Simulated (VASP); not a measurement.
Given:

```
VN
1.0
    0.00000     2.03795     2.03795
    2.03795     0.00000     2.03795
    2.03795     2.03795     0.00000
V N
1 1
Cartesian
  0.00000   0.00000   0.00000
  2.03795   2.03795   2.03795
```

These are PBEsol GGA, VASP's PBE PAW potentials (set 64) (plane waves; VASP 6.6.1) values and carry that method's errors. Numerical set-up: 600 eV cut-off, 18×18×18 Γ-centred mesh, first-order Methfessel-Paxton smearing of 0.10 eV, potentials V_sv N.

Each row applies one change to this cell, which was relaxed at other settings and keeps the small stress of the first row; at a fixed cut-off the stress holds a Pulay part, so it need not integrate to ΔE exactly. Stress is in GPa, positive when the cell is compressed.

```json
[
 {"change": "none", "ΔE (meV/atom)": "0.0", "σxx": "-0.26", "σyy": "-0.26", "σzz": "-0.26", "largest shear component, with its sign (GPa)": "0.00"},
 {"change": "uniaxial strain of +0.5 % along z", "ΔE (meV/atom)": "0.5", "σxx": "-0.99", "σyy": "-0.99", "σzz": "-3.83", "largest shear component, with its sign (GPa)": "0.00"},
 {"change": "uniaxial strain of -0.5 % along z", "ΔE (meV/atom)": "0.5", "σxx": "0.45", "σyy": "0.45", "σzz": "3.59", "largest shear component, with its sign (GPa)": "0.00"},
 {"change": "uniaxial strain of +1.0 % along z", "ΔE (meV/atom)": "1.9", "σxx": "-1.75", "σyy": "-1.75", "σzz": "-7.08", "largest shear component, with its sign (GPa)": "0.00"},
 {"change": "uniaxial strain of -1.0 % along z", "ΔE (meV/atom)": "2.2", "σxx": "1.18", "σyy": "1.18", "σzz": "7.65", "largest shear component, with its sign (GPa)": "0.00"},
 {"change": "uniaxial strain of +1.5 % along z", "ΔE (meV/atom)": "4.1", "σxx": "-2.56", "σyy": "-2.56", "σzz": "-10.03", "largest shear component, with its sign (GPa)": "0.00"},
 {"change": "uniaxial strain of -1.5 % along z", "ΔE (meV/atom)": "4.9", "σxx": "1.97", "σyy": "1.97", "σzz": "11.89", "largest shear component, with its sign (GPa)": "0.00"},
 {"change": "uniaxial strain of +2.0 % along z", "ΔE (meV/atom)": "7.0", "σxx": "-3.38", "σyy": "-3.38", "σzz": "-12.72", "largest shear component, with its sign (GPa)": "0.00"},
 {"change": "uniaxial strain of -2.0 % along z", "ΔE (meV/atom)": "8.7", "σxx": "2.83", "σyy": "2.83", "σzz": "16.27", "largest shear component, with its sign (GPa)": "0.00"},
 {"change": "uniaxial strain of +2.5 % along z", "ΔE (meV/atom)": "10.6", "σxx": "-4.20", "σyy": "-4.20", "σzz": "-15.21", "largest shear component, with its sign (GPa)": "0.00"},
 {"change": "uniaxial strain of -2.5 % along z", "ΔE (meV/atom)": "13.8", "σxx": "3.81", "σyy": "3.81", "σzz": "20.73", "largest shear component, with its sign (GPa)": "0.00"},
 {"change": "uniaxial strain of +3.0 % along z", "ΔE (meV/atom)": "14.8", "σxx": "-4.98", "σyy": "-4.98", "σzz": "-17.58", "largest shear component, with its sign (GPa)": "0.00"},
 {"change": "uniaxial strain of -3.0 % along z", "ΔE (meV/atom)": "20.0", "σxx": "4.92", "σyy": "4.92", "σzz": "25.26", "largest shear component, with its sign (GPa)": "0.00"}
]
```

Failed runs are left out, and for metals the shear rows, which the mesh's noise covers.

The compound is VN in the rock salt structure, which distorts at low temperature. The run is not spin-polarised, so no magnetic state was tried. VASP warned that the highest band is occupied, so more bands are needed.
